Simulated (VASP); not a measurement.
# BP (F-43m) in VASP: further runs

BP is run at these levels: HSE06; tasks: single point.

All numbers are computed with VASP 6.6.1; they aren't measurements. Logs are shortened: lines on timing, memory, paths and dates and some standing lists are left out, and cuts for length are marked.

## Step 1: The cell of the first run

The structure is cubic, space group F-43m (No. 216). The conventional cell has a = 4.459 Å, b = 4.459 Å, c = 4.459 Å, α = 90.00°, β = 90.00°, γ = 90.00°. P (site symmetry -43m) has 4 B at 1.93 Å within 2.6 Å. Within 2.6 Å of B (site symmetry -43m) lie 4 P at 1.93 Å.

## Step 2: Single point, HSE06

POSCAR

```
BP
1.0
    0.0000000000      2.2294356274      2.2294356274
    2.2294356274      0.0000000000      2.2294356274
    2.2294356274      2.2294356274      0.0000000000
P B
1 1
Direct
    0.7500000000      0.7500000000      0.7500000000
    0.0000000000      0.0000000000      0.0000000000
```

INCAR.step1

```
SYSTEM = BP
  PREC = Accurate
  ENCUT = 520
  EDIFF = 1E-5
  ISMEAR = -1
  SIGMA = 0.02
  LREAL = .FALSE.
  LASPH = .TRUE.
  NELM = 100
  ALGO = Normal
  ISIF = 2
  LWAVE = .TRUE.
  LCHARG = .FALSE.
  NBANDS = 11
  GGA = PE
  LUSENCCL = .FALSE.
```

INCAR.step2

```
SYSTEM = BP
  PREC = Accurate
  ENCUT = 520
  EDIFF = 1E-6
  ISMEAR = -1
  SIGMA = 0.02
  LREAL = .FALSE.
  LASPH = .TRUE.
  NELM = 100
  ALGO = Normal
  ISIF = 2
  LWAVE = .FALSE.
  LCHARG = .FALSE.
  GGA = PE
  LHFCALC = .TRUE.
  HFSCREEN = 0.2079
  PRECFOCK = Normal
  NBANDS = 11
  ISTART = 1
  LUSENCCL = .FALSE.
```

KPOINTS

```
Automatic mesh
0
G
  7 7 7
  0 0 0
```

Potentials or basis: VASP PAW PBE potentials, release 64 (P, B).

Run with:

```sh
$ cat potpaw_PBE.64/P/POTCAR potpaw_PBE.64/B/POTCAR > POTCAR
$ cp INCAR.step1 INCAR
$ mpirun -np 1 vasp_std > vasp.out
$ cp INCAR.step2 INCAR
$ mpirun -np 1 vasp_std > vasp.out
```

OUTCAR:

```text
SYSTEM = BP
   PREC = Accurate
   ENCUT = 520
   EDIFF = 1E-6
   ISMEAR = -1
   LREAL = .FALSE.
   LASPH = .TRUE.
   NELM = 100
   ISIF = 2
   GGA = PE
   LHFCALC = .TRUE.
   HFSCREEN = 0.2079
   PRECFOCK = Normal
   ISTART = 1

 ion  position               nearest neighbor table
   1  0.750  0.750  0.750-   2 1.93   2 1.93   2 1.93   2 1.93
   2  0.000  0.000  0.000-   1 1.93   1 1.93   1 1.93   1 1.93

  LATTYP: Found a face centered cubic cell.
 ALAT       =     4.4588712548

  Lattice vectors:

 A1 = (   0.0000000000,   2.2294356274,   2.2294356274)
 A2 = (   2.2294356274,   0.0000000000,   2.2294356274)
 A3 = (   2.2294356274,   2.2294356274,   0.0000000000)

Analysis of symmetry for initial positions (statically):
=====================================================================
 Subroutine PRICEL returns:
 Original cell was already a primitive cell.

 Routine SETGRP: Setting up the symmetry group for a
 face centered cubic supercell.

 Subroutine GETGRP returns: Found 24 space group operations
 (whereof 24 operations were pure point group operations)
 out of a pool of 48 trial point group operations.

The static configuration has the point symmetry T_d .

Analysis of symmetry for dynamics (positions and initial velocities):
=====================================================================
 Subroutine PRICEL returns:
 Original cell was already a primitive cell.

 Routine SETGRP: Setting up the symmetry group for a
 face centered cubic supercell.

 Subroutine GETGRP returns: Found 24 space group operations
 (whereof 24 operations were pure point group operations)
 out of a pool of 48 trial point group operations.

The dynamic configuration has the point symmetry T_d .

 Subroutine INISYM returns: Found 24 space group operations
 (whereof 24 operations are pure point group operations),
 and found     1 'primitive' translations

----------------------------------------------------------------------------------------

                                     Primitive cell

  volume of cell :      22.1623

  direct lattice vectors                    reciprocal lattice vectors
     0.000000000  2.229435627  2.229435627    -0.224272006  0.224272006  0.224272006
     2.229435627  0.000000000  2.229435627     0.224272006 -0.224272006  0.224272006
     2.229435627  2.229435627  0.000000000     0.224272006  0.224272006 -0.224272006

  length of vectors
     3.152898101  3.152898101  3.152898101     0.388450509  0.388450509  0.388450509

  position of ions in fractional coordinates (direct lattice)
     0.750000000  0.750000000  0.750000000
     0.000000000  0.000000000  0.000000000

  ion indices of the primitive-cell ions
   primitive index   ion index
                 1           1
                 2           2

----------------------------------------------------------------------------------------

 KPOINTS: Automatic mesh

Automatic generation of k-mesh.
 Grid dimensions read from file:
 generate k-points for:    7    7    7

 Generating k-lattice:

  Cartesian coordinates                     Fractional coordinates (reciprocal lattice)
    -0.032038858  0.032038858  0.032038858     0.142857143  0.000000000  0.000000000
     0.032038858 -0.032038858  0.032038858     0.000000000  0.142857143  0.000000000
     0.032038858  0.032038858 -0.032038858     0.000000000  0.000000000  0.142857143

  Length of vectors
     0.055492930  0.055492930  0.055492930

  Shift w.r.t. Gamma in fractional coordinates (k-lattice)
     0.000000000  0.000000000  0.000000000

 Subroutine IBZKPT returns following result:
 ===========================================

 Found     20 irreducible k-points:

 Following reciprocal coordinates:
            Coordinates               Weight
  0.000000  0.000000  0.000000      1.000000
  0.142857  0.000000  0.000000      8.000000
  0.285714  0.000000  0.000000      8.000000
  0.428571  0.000000  0.000000      8.000000
  0.142857  0.142857  0.000000      6.000000
  0.285714  0.142857  0.000000     24.000000
[... 12 lines left out ...]
 -0.428571  0.428571  0.142857     24.000000
 -0.285714  0.428571  0.142857     24.000000
   k-points           NKPTS =     20   k-points in BZ     NKDIM =    343   number of bands    NBANDS=     11
   number of dos      NEDOS =    301   number of ions     NIONS =      2
   total plane-waves  NPLWV =  13824
   dimension x,y,z NGX =    24 NGY =   24 NGZ =   24
   dimension x,y,z NGXF=    48 NGYF=   48 NGZF=   48
   ions per type =               1   1
   NGX,Y,Z   is equivalent  to a cutoff of  12.65, 12.65, 12.65 a.u.
   NGXF,Y,Z  is equivalent  to a cutoff of  25.31, 25.31, 25.31 a.u.
 SYSTEM =  BP
   PREC   = accura    normal or accurate (medium, high low for compatibility)
   ISTART =      1    job   : 0-new  1-cont  2-samecut
   ICHARG =      0    charge: 1-file 2-atom 10-const
   ISPIN  =      1    spin polarized calculation?
   LNONCOLLINEAR =      F non collinear calculations
   LSORBIT =      F    spin-orbit coupling
   LASPH  =      T    aspherical Exc in radial PAW
   ENCUT  =  520.0 eV  38.22 Ry    6.18 a.u.   5.86  5.86  5.86*2*pi/ulx,y,z
   NELM   =    100;   NELMIN=  2; NELMDL=  0     # of ELM steps
   EDIFF  = 0.1E-05   stopping-criterion for ELM
   LREAL  =      F    real-space projection
   EDIFFG = 0.1E-04   stopping-criterion for IOM
   NSW    =      0    number of steps for IOM
   IBRION =     -1    ionic relax: 0-MD 1-quasi-New 2-CG
   NFREE  =      0    steps in history (QN), initial steepest desc. (CG)
   ISIF   =      2    stress and relaxation
   ISYM   =      3    0-nonsym 1-usesym 2-fastsym
   POTIM  = 0.5000    time-step for ionic-motion
   TEBEG  =    0.0;   TEEND  =   0.0 temperature during run
   PSTRESS=    0.0 pullay stress
   NELECT =       8.0000    total number of electrons
   NUPDOWN=      -1.0000    fix difference up-down
   EMIN   =  10.00;   EMAX   =-10.00  energy-range for DOS
   EFERMI =   0.00;   METHOD = LEGACY
   ISMEAR =    -1;   SIGMA  =   0.02  broadening in eV -4-tet -1-fermi 0-gaus
   EFERMI_NEDOS =   21; number of points for ismear=-14 and -15
   IALGO  =     38    algorithm
   IMIX   =      1    mixing-type and parameters
     AMIX     =   0.40;   BMIX     =  1.00
     AMIX_MAG =   1.60;   BMIX_MAG =  1.00
  volume/ion in A,a.u.               =      11.08        74.78
  Fermi-wavevector in a.u.,A,eV,Ry     =   1.165646  2.202751 18.486642  1.358730
  Thomas-Fermi vector in A             =   2.302169
   LORBIT       =      0    0 simple, 1 ext, 2 COOP (PROOUT), +10 PAW based schemes
   GGA     = PE    functional components
   LHFCALC =     T    Hartree Fock is set to
   PRECFOCK=normal    Normal, Fast or Accurate (Low or Medium for compatibility)
   ENCUT4O =  -1.0   cutoff for four orbital integrals eV
   NKREDX  =     1    reduce k-point grid by
   NKREDY  =     1    reduce k-point grid by
   NKREDZ  =     1    reduce k-point grid by
   AEXX    =    0.2500 exact exchange contribution
   HFSCREEN=    0.2079 screening length (either q_TF or 0.3 A-1)
   HFSCREENC=   0.2079 screening length for correlation (either q_TF or 0.3 A-1)
   ENCUTFOCK=  -1.0 apply spherical cutoff to Coloumb kernel
   IVDW    =     0    specifies the selected vdW correction
   LEPSILON=     F    determine dielectric tensor
   LRPA    =     F    only Hartree local field effects (RPA)
 non-spin polarized calculation
  energy-cutoff  :      520.00
  volume of cell :       22.16
 maximum number of plane-waves:       609
  NGX = 18; NGY = 18; NGZ = 18

 number of electron       8.0000001 magnetization

 Free energy of the ion-electron system (eV)
  ---------------------------------------------------
  ext. energy  EPLUGINS =         0.00000000
  ---------------------------------------------------
  free energy    TOTEN  =       -14.81447318 eV

  energy without entropy =      -14.81447318  energy(sigma->0) =      -14.81447318

 E-fermi :   8.0453     XC(G=0):  -9.1837

 val. band max:        7.6412125142   @ k =   0.0000   0.0000   0.0000
 cond. band min:       9.5223097570   @ k =   0.4286   0.4286   0.0000
 fundamental gap:      1.8810972428
 Fermi energy:         8.0453305572

 k-point     1 :       0.0000    0.0000    0.0000
  band No.  band energies     occupation
      1      -9.9676      2.00000
      2       7.6412      2.00000
      3       7.6412      2.00000
      4       7.6412      2.00000
      5      12.0635      0.00000
      6      12.0635      0.00000
      7      12.0635      0.00000
      8      17.1830      0.00000
      9      20.6318      0.00000
     10      21.2619      0.00000
     11      21.2619      0.00000

 k-point     2 :       0.1429    0.0000    0.0000
  band No.  band energies     occupation
      1      -9.5477      2.00000
      2       5.1085      2.00000
      3       7.0555      2.00000
      4       7.0555      2.00000
      5      12.7563      0.00000
      6      12.8764      0.00000
      7      12.8764      0.00000
      8      18.0989      0.00000
      9      20.0748      0.00000
     10      20.0748      0.00000
     11      21.7944      0.00000

 k-point     3 :       0.2857    0.0000    0.0000
  band No.  band energies     occupation
      1      -8.3225      2.00000
      2       1.1727      2.00000
      3       6.1906      2.00000
      4       6.1906      2.00000
      5      12.8539      0.00000
      6      13.6280      0.00000
      7      13.6280      0.00000
      8      19.3022      0.00000
      9      20.3353      0.00000
     10      20.3353      0.00000
     11      22.5686      0.00000

 k-point     4 :       0.4286    0.0000    0.0000
  band No.  band energies     occupation
      1      -6.5667      2.00000
      2      -2.0965      2.00000
      3       5.7003      2.00000
      4       5.7003      2.00000
      5      12.7373      0.00000
      6      13.4520      0.00000
      7      13.4520      0.00000
      8      19.2401      0.00000
      9      23.1318      0.00000
     10      23.1318      0.00000
     11      24.0762      0.00000

 k-point     5 :       0.1429    0.1429    0.0000
  band No.  band energies     occupation
      1      -9.4071      2.00000
      2       6.0310      2.00000
      3       6.0438      2.00000
      4       6.0438      2.00000
      5      11.1717      0.00000
      6      14.2633      0.00000
      7      14.2633      0.00000
      8      16.5029      0.00000
      9      19.9000      0.00000
     10      21.8500      0.00000
     11      22.3555      0.00000
[... 155 lines left out ...]
 k-point    17 :       0.4286    0.2857    0.1429
  band No.  band energies     occupation
      1      -7.2492      2.00000
      2       1.2414      2.00000
      3       2.6588      2.00000
      4       4.7863      2.00000
      5      12.2721      0.00000
      6      14.4031      0.00000
      7      15.4172      0.00000
      8      17.6503      0.00000
      9      21.6119      0.00000
     10      23.6401      0.00000
     11      26.6441      0.00000

 k-point    18 :      -0.4286    0.2857    0.1429
  band No.  band energies     occupation
      1      -5.5517      2.00000
      2      -1.2936      2.00000
      3       1.9845      2.00000
      4       3.8192      2.00000
      5      12.8640      0.00000
      6      14.3532      0.00000
      7      17.0458      0.00000
      8      18.5542      0.00000
      9      20.8336      0.00000
     10      23.5894      0.00000
     11      27.1290      0.00000

 k-point    19 :      -0.4286    0.4286    0.1429
  band No.  band energies     occupation
      1      -4.8590      2.00000
      2      -1.1137      2.00000
      3       1.7717      2.00000
      4       2.3473      2.00000
      5      11.7808      0.00000
      6      12.6737      0.00000
      7      17.9938      0.00000
      8      20.9477      0.00000
      9      22.1896      0.00000
     10      25.2616      0.00000
     11      27.5103      0.00000

 k-point    20 :      -0.2857    0.4286    0.1429
  band No.  band energies     occupation
      1      -4.2321      2.00000
      2      -1.5319      2.00000
      3       0.5757      2.00000
      4       2.5507      2.00000
      5      12.6092      0.00000
      6      15.7323      0.00000
      7      17.3294      0.00000
      8      17.7119      0.00000
      9      21.5631      0.00000
     10      24.3341      0.00000
     11      27.8985      0.00000

------------------------ aborting loop because EDIFF is reached ----------------------------------------

  FORCE on cell =-STRESS in cart. coord.  units (eV):
  Direction    XX          YY          ZZ          XY          YZ          ZX
  --------------------------------------------------------------------------------------
  -------------------------------------------------------------------------------------
  Total        1.0514597      1.0514597      1.0514597      0.0000000      0.0000000     -0.0000000
  in kB       76.0130962     76.0130962     76.0130962      0.0000000      0.0000000     -0.0000000
  external PRESSURE =      76.0130962 kB  Pullay stress =       0.0000000 kB

 VOLUME and BASIS-vectors are now :
 -----------------------------------------------------------------------------
  energy-cutoff  :      520.00
  volume of cell :       22.16
      direct lattice vectors                 reciprocal lattice vectors
     0.000000000  2.229435627  2.229435627    -0.224272006  0.224272006  0.224272006
     2.229435627  0.000000000  2.229435627     0.224272006 -0.224272006  0.224272006
     2.229435627  2.229435627  0.000000000     0.224272006  0.224272006 -0.224272006

 POSITION                                       TOTAL-FORCE (eV/Angst)
 -----------------------------------------------------------------------------------
      3.34415      3.34415      3.34415         0.000000      0.000000      0.000000
      0.00000      0.00000      0.00000        -0.000000      0.000000     -0.000000
 -----------------------------------------------------------------------------------
    total drift:                               -0.000000     -0.000000     -0.000000

  FREE ENERGIE OF THE ION-ELECTRON SYSTEM (eV)
  ---------------------------------------------------
  free  energy   TOTEN  =       -14.8144731788 eV

  energy  without entropy=      -14.8144731787  energy(sigma->0) =      -14.81447318
```

Run time: 37 min. Hardware: 1 × NVIDIA H100 80GB with 1 thread of AMD EPYC 7R13 (Zen 3), shared host; peak memory 1.2 GiB.

Results:

```yaml
Free_energy: -14.8145 eV
Pressure: 7.6 GPa
Band_gap_on_the_k_mesh: 1.88 eV (least direct gap 4.42 eV)
```

Caveat: the cell stands under pressure; the PAW data sets were made with another functional, which shifts forces and pressure a little; an odd mesh through Γ misses points on the zone boundary, where band edges can lie.

(Part 1 of 2 ends here.)
